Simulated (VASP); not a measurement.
# Cu3P14Pd2Au in VASP: further runs

Runs on Cu3P14Pd2Au. Level: PBE. Tasks: single point.

Program: VASP 6.6.1. These are calculated values, not measurements. Logs are shortened: lines on timing, memory, paths and dates and some standing lists are left out, and cuts for length are marked.

**1. The cell of the first run**

The cell holds a disordered packing, 20 atoms: a = 6.721 Å, b = 6.474 Å, c = 6.225 Å, α = 91.35°, β = 87.61°, γ = 90.02°.

**2. Single point, PBE**

INCAR

```
SYSTEM = Cu3P14Pd2Au
ALGO = Normal
EDIFF = 1E-6
ENCUT = 520
GGA = PE
ISIF = 2
ISMEAR = -1
ISYM = 0
LASPH = .TRUE.
LCHARG = .FALSE.
LREAL = Auto
LWAVE = .FALSE.
NBANDS = 83
NELM = 60
PREC = Accurate
SIGMA = 0.0948
```

KPOINTS

```
Automatic mesh
0
Gamma
  1 1 1
  0.25 0.25 0.25
```

POSCAR

```
Cu3P14Pd2Au
1.0
    6.7193520000     -0.0002850000      0.1347800000
   -0.0002850000      6.4739890000     -0.0745910000
    0.1347800000     -0.0745910000      6.2227980000
P Cu Pd Au
14 3 2 1
Direct
    0.4739243802      0.1985461871      1.0505257009
    0.8118986215      0.5787616170      0.7570880031
    0.8695505692      0.6591191166      0.3803419825
    0.3592306688      0.0585524539      0.6984966211
    0.0552965550      0.2642249476      0.0994308241
    0.5495838111      0.3124920711      0.5929884258
    0.2383466192      0.0457107897      0.3235138367
    0.9483793614      0.1853544230      0.7495033908
    0.4165220232      0.5520432323      0.3825140425
    1.0136866952     -0.0709420784      0.5391382890
    0.7059999071      0.1264453858      0.2752051441
    0.5914813486      0.8646679897      0.4718730375
    0.1224552095      0.6803901323      0.7354819275
    0.1360640446      0.6177704508      0.1930839477
    0.1145376374      0.3788552732      0.4867507849
    0.9433430369      0.9503608439      0.0823262448
    0.2757765659      0.4124098252      0.8690066584
    0.6999826732      0.9822780682      0.8173762733
    0.3496510662      0.8506826512     -0.0038814856
    0.6843630859      0.5926750210      0.1129428861
```

Potentials or basis: VASP PAW PBE potentials, release 64 (P, Cu, Pd, Au).

Started as:

```bash
$ cat potpaw_PBE.64/P/POTCAR potpaw_PBE.64/Cu/POTCAR potpaw_PBE.64/Pd/POTCAR potpaw_PBE.64/Au/POTCAR > POTCAR
$ mpirun -np 1 vasp_std > vasp.out
```

OUTCAR:

```text
SYSTEM = Cu3P14Pd2Au
   EDIFF = 1E-6
   ENCUT = 520
   GGA = PE
   ISIF = 2
   ISMEAR = -1
   ISYM = 0
   LASPH = .TRUE.
   LREAL = Auto
   NELM = 60
   PREC = Accurate

 ion  position               nearest neighbor table
   1  0.474  0.199  0.051-  11 2.20  17 2.27  19 2.42  18 2.47   7 2.50   4 2.50   5 2.85  20 2.94

   2  0.812  0.579  0.757-  13 2.19  20 2.34   3 2.43   6 2.68   8 2.71  18 2.73  15 2.87
   3  0.870  0.659  0.380-  14 2.11  20 2.15  10 2.23  12 2.34   2 2.43  15 2.57  16 2.71  13 2.84

   4  0.359  0.059  0.698-   6 2.18  19 2.31  12 2.40  18 2.49   7 2.50   1 2.50  17 2.55  10 2.69
                             8 2.88  13 2.93
   5  0.055  0.264  0.099-  16 2.17  17 2.25   8 2.37   7 2.39  14 2.42  15 2.55  11 2.71   1 2.85
                            20 3.27
   6  0.550  0.312  0.593-   4 2.18   9 2.26  11 2.49  17 2.54   2 2.68  18 2.79
   7  0.238  0.046  0.324-  10 2.13   5 2.39  19 2.46  15 2.49   1 2.50   4 2.50  16 2.60  12 2.85
                            14 2.96
   8  0.948  0.185  0.750-  10 2.12  18 2.16  15 2.33   5 2.37  16 2.60   2 2.71  17 2.76   4 2.88

   9  0.417  0.552  0.383-   6 2.26  14 2.31  15 2.39  12 2.41  20 2.43  19 3.17
  10  0.014  0.929  0.539-   8 2.12   7 2.13  13 2.19   3 2.23  18 2.69   4 2.69  12 2.91
  11  0.706  0.126  0.275-   1 2.20  12 2.23  16 2.25   6 2.49   5 2.71  18 2.98  20 3.21
  12  0.591  0.865  0.472-  11 2.23   3 2.34   4 2.40   9 2.41  18 2.41   7 2.85  20 2.86  10 2.91

  13  0.122  0.680  0.735-   2 2.19  10 2.19  17 2.21  15 2.46  19 2.51   3 2.84  14 2.89   4 2.93

  14  0.136  0.618  0.193-   3 2.11   9 2.31  19 2.40   5 2.42  15 2.42  17 2.54  16 2.63  13 2.89
                             7 2.96  20 3.10
  15  0.115  0.379  0.487-   8 2.33   9 2.39  14 2.42  13 2.46   7 2.49   5 2.55   3 2.57  17 2.66
                             2 2.87
  16  0.943  0.950  0.082-   5 2.17  11 2.25  18 2.38   8 2.60   7 2.60  14 2.63   3 2.71  19 2.83
                            20 2.90
  17  0.276  0.412  0.869-  13 2.21   5 2.25   1 2.27  14 2.54   6 2.54   4 2.55  15 2.66   8 2.76
                            19 2.98
  18  0.700  0.982  0.817-   8 2.16  16 2.38  12 2.41   1 2.47   4 2.49  10 2.69  19 2.71   2 2.73
                             6 2.79  11 2.98  20 3.16
  19  0.350  0.851  0.996-   4 2.31  14 2.40   1 2.42   7 2.46  13 2.51  18 2.71  16 2.83  20 2.93
                            17 2.98   9 3.17
  20  0.684  0.593  0.113-   3 2.15   2 2.34   9 2.43  12 2.86  16 2.90  19 2.93   1 2.94  14 3.10
                            18 3.16  11 3.21   5 3.27

IMPORTANT INFORMATION: All symmetrisations will be switched off!
NOSYMM: (Re-)initialisation of all symmetry stuff for point group C_1.

----------------------------------------------------------------------------------------

                                     Primitive cell

  volume of cell :     270.5430

  direct lattice vectors                    reciprocal lattice vectors
     6.719352000 -0.000285000  0.134780000     0.148888565 -0.000030605 -0.003225154
[... 113 lines left out ...]
   ISMEAR =    -1;   SIGMA  =   0.09  broadening in eV -4-tet -1-fermi 0-gaus
   EFERMI_NEDOS =   21; number of points for ismear=-14 and -15
   IALGO  =     38    algorithm
   IMIX   =      4    mixing-type and parameters
     AMIX     =   0.40;   BMIX     =  1.00
     AMIX_MAG =   1.60;   BMIX_MAG =  1.00
  volume/ion in A,a.u.               =      13.53        91.29
  Fermi-wavevector in a.u.,A,eV,Ry     =   1.295282  2.447728 22.827248  1.677755
  Thomas-Fermi vector in A             =   2.426812
   LORBIT       =      0    0 simple, 1 ext, 2 COOP (PROOUT), +10 PAW based schemes
   GGA     = PE    functional components
   LHFCALC =     F    Hartree Fock is set to
   AEXX    =    0.0000 exact exchange contribution
   IVDW    =     0    specifies the selected vdW correction
   LEPSILON=     F    determine dielectric tensor
   LRPA    =     F    only Hartree local field effects (RPA)
 non-spin polarized calculation
  energy-cutoff  :      520.00
  volume of cell :      270.54
 maximum number of plane-waves:      7279
 NGX is ok and might be reduce to    50
   NGX = 25   NGY = 25   NGZ = 23

 number of electron     133.9999981 magnetization

 Free energy of the ion-electron system (eV)
  ---------------------------------------------------
  ext. energy  EPLUGINS =         0.00000000
  ---------------------------------------------------
  free energy    TOTEN  =       -92.17660538 eV

  energy without entropy =      -91.97777207  energy(sigma->0) =      -92.07718872

 E-fermi :  10.6188     XC(G=0): -11.9628

 val. band max:       10.4659750355   @ k =   0.2500   0.2500   0.2500
 cond. band min:      10.7817172918   @ k =   0.2500   0.2500   0.2500
 fundamental gap:      0.3157422563
 Fermi energy:        10.6187843650

 k-point     1 :       0.2500    0.2500    0.2500
  band No.  band energies     occupation
      1      -5.9325      2.00000
      2      -4.7727      2.00000
      3      -4.0595      2.00000
      4      -3.4025      2.00000
      5      -2.9686      2.00000
      6      -2.6834      2.00000
[... 71 lines left out ...]
     78      13.2721      0.00000
     79      13.5994      0.00000
 [bands above 79 left out]

------------------------ aborting loop because EDIFF is reached ----------------------------------------

  FORCE on cell =-STRESS in cart. coord.  units (eV):
  Direction    XX          YY          ZZ          XY          YZ          ZX
  --------------------------------------------------------------------------------------
  -------------------------------------------------------------------------------------
  Total       47.0785510     32.6766598     41.0623330      4.3423493      8.2705289      3.3731771
  in kB      278.8029321    193.5137846    243.1744093     25.7157385     48.9787312     19.9762237
  external PRESSURE =     238.4970420 kB  Pullay stress =       0.0000000 kB

 VOLUME and BASIS-vectors are now :
 -----------------------------------------------------------------------------
  energy-cutoff  :      520.00
  volume of cell :      270.54
      direct lattice vectors                 reciprocal lattice vectors
     6.719352000 -0.000285000  0.134780000     0.148888565 -0.000030605 -0.003225154
    -0.000285000  6.473989000 -0.074591000    -0.000030605  0.154485614  0.001852440
     0.134780000 -0.074591000  6.222798000    -0.003225154  0.001852440  0.160791474

 POSITION                                       TOTAL-FORCE (eV/Angst)
 -----------------------------------------------------------------------------------
      3.19122      1.28148      0.36348         0.348382      0.418842      1.258381
      5.55731      3.69019      4.77746        -0.256019     -0.598502      0.440846
      5.89389      4.23851      2.43482         1.600553      0.060907      2.359486
      2.50792      0.32686      4.39065        -0.257431     -0.433535     -0.768992
      0.38488      1.70316      0.60648        -0.102779      1.711054      1.081904
      3.77268      1.97868      3.74081         0.499542      0.946051      0.275414
[... 12 lines left out ...]
      2.48344      5.43291      6.18232        -0.361416     -0.936293     -0.288649
      4.61353      3.82835      0.75085        -2.347009     -1.434194     -3.160642
 -----------------------------------------------------------------------------------
    total drift:                                0.000129     -0.003792      0.007998

  FREE ENERGIE OF THE ION-ELECTRON SYSTEM (eV)
  ---------------------------------------------------
  free  energy   TOTEN  =       -92.1766053772 eV

  energy  without entropy=      -91.9777720720  energy(sigma->0) =      -92.07718872
```

OSZICAR:

```text
N       E                     dE             d eps       ncg     rms          rms(c)
DAV:   1     0.132790885590E+04    0.13279E+04   -0.55607E+04   166   0.178E+03
DAV:   2     0.114676762767E+03   -0.12132E+04   -0.11493E+04   177   0.453E+02
DAV:   3    -0.801162111625E+02   -0.19479E+03   -0.17903E+03   201   0.172E+02
[... 13 lines left out ...]
DAV:  17    -0.921766023474E+02    0.15830E-03   -0.62989E-04   268   0.495E-01    0.548E-02
DAV:  18    -0.921766293547E+02   -0.27007E-04   -0.21492E-04   260   0.172E-01    0.400E-02
DAV:  19    -0.921766059782E+02    0.23376E-04   -0.79448E-05   260   0.200E-01    0.147E-02
DAV:  20    -0.921766060386E+02   -0.60316E-07   -0.17826E-05   220   0.187E-02    0.116E-02
DAV:  21    -0.921766053772E+02    0.66140E-06   -0.63668E-07   116   0.916E-03
   1 F= -.92176605E+02 E0= -.92077189E+02  d E =-.198833E+00
```

It took 90 s on 1 thread of Intel Xeon Platinum 8175M at 2.50GHz (Skylake/Cascade Lake), shared host; peak memory 0.34 GiB.

What came out:

```
Free energy   : -92.1766 eV
Pressure      : 23.8 GPa
Largest force : 4.190 eV/Å
```

Forces on the atoms (eV/Å):
```
P    0.348  0.419  1.258
P   -0.256 -0.599  0.441
P    1.601  0.061  2.359
P   -0.257 -0.434 -0.769
P   -0.103  1.711  1.082
P    0.500  0.946  0.275
P    1.238  1.236 -1.826
P    1.771  2.363 -0.229
P   -0.227  0.367 -0.181
P    0.061 -0.944  0.315
P   -0.248  0.630  0.393
P   -1.480 -0.293  0.289
P    0.079  0.349  0.601
P    0.468 -0.141  0.186
Cu  -0.455 -0.139  0.022
Cu   0.782 -1.921  0.278
Cu   1.147  0.250 -0.721
Pd  -2.261 -1.491 -0.325
Pd  -0.361 -0.936 -0.289
Au  -2.347 -1.434 -3.161
```

Stress tensor (GPa, compression positive):
```
27.88  2.57  2.00
 2.57 19.35  4.90
 2.00  4.90 24.32
```

Caveat: the k points lie up to 1.01 Å⁻¹ apart; the atoms stand as in a frame of molecular dynamics; spin-orbit coupling is left out, which moves the levels of the heavy elements.

**3. Single point, PBE**

INCAR

```
SYSTEM = Cu3P14Pd2Au
PREC = Accurate
ENCUT = 520
EDIFF = 1E-6
ISMEAR = -1
SIGMA = 0.0526
LREAL = Auto
LASPH = .True.
NELM = 100
ALGO = Normal
ISIF = 2
LWAVE = .False.
LCHARG = .False.
GGA = PE
NBANDS = 83
ISYM = 0
```

KPOINTS is that of step 2.

POSCAR

```
Cu3P14Pd2Au
1.0
    6.7193520000     -0.0002850000      0.1347800000
   -0.0002850000      6.4739890000     -0.0745910000
    0.1347800000     -0.0745910000      6.2227980000
P Cu Pd Au
14 3 2 1
Direct
    0.5033401263      0.1902491155      0.0571949611
    0.8236168796      0.5306900092      0.7557688062
    0.8229512240      0.6345873423      0.4297292212
    0.3501245883      0.0505677372      0.6782613072
    0.0421025207      0.3526034810      0.0734814899
    0.5857130086      0.2952923751      0.6317204502
    0.2434387961      0.1825770690      0.2787140006
    0.9580513153      0.1637580892      0.7442992241
    0.4236326548      0.5298079806      0.4051199634
    0.0254892411      0.9058702209      0.5167457349
    0.7284317345      0.1319104701      0.2959516450
    0.5486369739      0.8554660050      0.4719087416
    0.1190271596      0.6992872416      0.7786460454
    0.1218874742      0.6549917415      0.2413104997
    0.0888450874      0.4177804151      0.5191174642
    0.9552629282      0.8992171406      0.1167785244
    0.3145153524      0.4370362952      0.8489701249
    0.7049637451      0.9515788538      0.8307586402
    0.3473291154      0.8624825414      1.0304661050
    0.6519001737      0.5874446906      0.0927413973
```

Potentials or basis: VASP PAW PBE potentials, release 64 (P, Cu, Pd, Au).

Started as:

```bash
$ cat potpaw_PBE.64/P/POTCAR potpaw_PBE.64/Cu/POTCAR potpaw_PBE.64/Pd/POTCAR potpaw_PBE.64/Au/POTCAR > POTCAR
$ mpirun -np 1 vasp_std > vasp.out
```

Run time: 87 s. Hardware: 1 thread of Intel Xeon Platinum 8175M at 2.50GHz (Skylake/Cascade Lake), shared host; peak memory 0.34 GiB.

Results (log left out):

```
Free energy   : -94.5371 eV
Pressure      : 19.3 GPa
Largest force : 1.989 eV/Å
```

Forces in eV/Å, atoms in the order of the input:
```
P   -0.040  0.297 -0.107
P    0.121 -0.110  1.526
P    0.218  0.872 -0.796
P   -0.367 -0.712  0.538
P   -0.153 -0.390 -0.266
P   -0.687  0.598 -0.718
P    0.219 -0.535  0.232
P    1.625  0.975  0.602
P   -0.450  0.012 -0.216
P    0.419 -0.529 -0.325
P   -0.036 -0.646  0.546
P    0.403  0.574 -0.317
P   -0.016  0.368  0.429
P    0.418 -0.582  0.642
Cu   0.175 -0.603  0.403
Cu  -0.673  1.191 -1.059
Cu   0.369 -0.040 -0.141
Pd  -0.932 -0.024  0.340
Pd  -0.251 -0.171 -0.729
Au  -0.362 -0.546 -0.586
```

Stress tensor (GPa, compression positive):
```
20.66 -4.14  0.52
-4.14 16.88  4.31
 0.52  4.31 20.45
```

Levels at points of the mesh, in eV from the Fermi level:
```tsv
k point	band 63	band 64	band 65	band 66	band 67	band 68	band 69	band 70	band 71	band 72
(0.25, 0.25, 0.25)	-1.25	-1.10	-0.86	-0.72	-0.27	0.27	0.43	0.89	1.00	1.30
```

Caveat: the k points lie up to 1.01 Å⁻¹ apart; the atoms stand as in a frame of molecular dynamics; spin-orbit coupling is left out, which moves the levels of the heavy elements.

**4. Single point, PBE**

INCAR

```
SYSTEM = Cu3P14Pd2Au
ALGO = Normal ; EDIFF = 1E-6
ENCUT = 520 ; GGA = PE
ISIF = 2 ; ISMEAR = -1
ISYM = 0 ; LASPH = .TRUE.
LCHARG = .FALSE. ; LREAL = Auto
LWAVE = .FALSE. ; NBANDS = 83
NELM = 80 ; PREC = Accurate
SIGMA = 0.0526
```

KPOINTS is that of step 3.

POSCAR

```
Cu3P14Pd2Au
1.0
    6.7193520000     -0.0002850000      0.1347800000
   -0.0002850000      6.4739890000     -0.0745910000
    0.1347800000     -0.0745910000      6.2227980000
P Cu Pd Au
14 3 2 1
Direct
    0.5250608158      0.1905764084      0.1235930506
    0.8323074750      0.4816711719      0.7589878272
    0.7606314693      0.6537880367      0.4663803636
    0.3238661242      0.0441129966      0.7549939362
    0.0158187701      0.3100933724      0.1163488066
    0.5517511951      0.2923232921      0.6777698168
    0.2478938774      0.1248564013      0.2835907621
    0.9847277760      0.1004966279      0.7716804457
    0.3950075112      0.5240061674      0.4021207231
    0.0082489751      0.8660835262      0.4864376506
    0.7311562967      0.1240789677      0.3582937978
    0.5096609704      0.8823974632      0.5134294579
    0.1613589238      0.6908873616      0.7155178464
    0.0999452873      0.6183721258      0.2517040356
    0.0578797742      0.3348338814      0.5145040154
    0.9419965491      0.8527119405      0.0518595239
    0.2638497065      0.4180080935      0.8632221355
    0.6573484012      0.9539006507      0.8477561036
    0.3326064523      0.8384692672      1.0544304288
    0.6339954878      0.5729015767      0.0816695946
```

Started as:

```bash
$ cat potpaw_PBE.64/P/POTCAR potpaw_PBE.64/Cu/POTCAR potpaw_PBE.64/Pd/POTCAR potpaw_PBE.64/Au/POTCAR > POTCAR
$ mpirun -np 1 vasp_std > vasp.out
```

Wall time 82 s (1 thread of Intel Xeon Platinum 8175M at 2.50GHz (Skylake/Cascade Lake), shared host); peak memory 0.34 GiB.

Results (log left out):

* Free energy: -93.9836 eV
* Pressure: 20.3 GPa
* Largest force: 2.752 eV/Å

Forces on the atoms (eV/Å):
```
P   -0.087  1.143 -1.364
P   -0.261  0.612  0.402
P   -0.571  0.115  0.050
P   -1.296 -0.848  0.358
P    0.429  0.036 -0.920
P    0.230  0.682 -0.073
P   -0.416 -0.362  0.358
P   -0.588 -0.322  0.507
P    0.164  0.895  0.377
P   -0.141 -0.030  0.406
P   -0.095 -0.070  0.759
P    0.981 -1.806 -1.829
P   -0.611  0.187  0.822
P   -0.052 -0.026 -0.311
Cu   0.125  0.888  0.178
Cu   0.366 -0.130 -0.047
Cu   0.782 -0.775  0.366
Pd   1.573  0.856 -0.024
Pd  -1.124 -0.470 -0.193
Au   0.591 -0.575  0.179
```

Stress tensor (GPa, compression positive):
```
22.19 -4.23  4.04
-4.23 17.41  1.99
 4.04  1.99 21.42
```

Levels at points of the mesh, in eV from the Fermi level:
```csv
k point,band 65,band 66,band 67,band 68,band 69,band 70
"(0.25, 0.25, 0.25)",-0.74,-0.41,-0.21,0.21,0.49,0.92
```

Caveat: the k points lie up to 1.01 Å⁻¹ apart; the atoms stand as in a frame of molecular dynamics; spin-orbit coupling is left out, which moves the levels of the heavy elements.

**5. Overview**

| cell | smearing | pressure (GPa) | largest force (eV/Å) |
| --- | --- | --- | --- |
| as given, atomic positions A | fermi-dirac 0.0948 eV | 23.8 | 4.19 |
| as given, atomic positions B | fermi-dirac 0.0526 eV | 19.3 | 1.99 |
| as given, atomic positions C | fermi-dirac 0.0526 eV | 20.3 | 2.75 |

Alike in all rows: task single point; level PBE; potentials or basis VASP PAW PBE potentials, release 64 (P, Cu, Pd, Au); no spin polarisation; k mesh 1 × 1 × 1, shifted; cutoff (eV) 520.

Caveats: all runs use coarse meshes; the atoms stand as in a frame of molecular dynamics; spin-orbit coupling is left out, which moves the levels of the heavy elements.

Absolute energies hang on the potentials; compare differences alone.
